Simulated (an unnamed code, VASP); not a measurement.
## SiSnCl2: VASP beside the unnamed code

```
Si Sn Cl
1.0
     4.34885    0.00000    0.00000
    -2.17442    3.76621    0.00000
     0.00000    0.00000   34.54667
Si Sn Cl
1 1 2
Direct
  0.33333 0.66667 0.47383
  0.66667 0.33333 0.45214
  0.33333 0.66667 0.53437
  0.66667 0.33333 0.38412
```

The cell was built by a generator and needn't be a form met in nature.

Alike in both runs: functional PBE; dispersion D3(BJ); k mesh 9 × 9 × 1; occupations gaussian, width 0.02 eV; no spin polarisation.

The unnamed code relaxed the structure, and its values are those at the end. VASP's run is a single point on that final structure, the one shown.

|  | VASP | unnamed code |
| --- | --- | --- |
| version | VASP 6.6.1 | unnamed code |
| potentials or method | VASP PAW PBE potentials, release 64 (Si, Sn_d, Cl) | scalar-relativistic, plane waves, PAW |
| plane-wave cutoff (eV) | 520 | 420 |
| valence electrons in the cell | 32 | 32 |

The unnamed code gave:

```
gap on the k mesh at the Fermi level (eV) : 0.72
least direct gap on the mesh (eV)         : 0.72
rms of the force components (eV/Å)        : 0.000
```

Q: What did VASP give for the same quantities?

A: gap on the k mesh at the Fermi level (eV): 0.72; least direct gap on the mesh (eV): 0.72; rms of the force components (eV/Å): 0.018.

The functional is the same, so the differences come from potentials, cutoffs and numerics.

Caveats: spin-orbit coupling is left out, which moves the levels of the heavy elements. Expect the measured gap to be larger: semilocal functionals such as PBE lack the derivative discontinuity.

How long it took:

- unnamed code: 58 s of wall time on 1 thread of an Arm Neoverse V1, started by `dft run input.yaml --threads 1 --pin off --max-ram 3072MiB --backend cpu --events-out ev --progress --plain --runs-dir out`.

Each run was timed once on a host shared with other jobs, which can slow it. The unnamed code's time covers its whole relaxation, of 3 steps. The unnamed code was a development build.
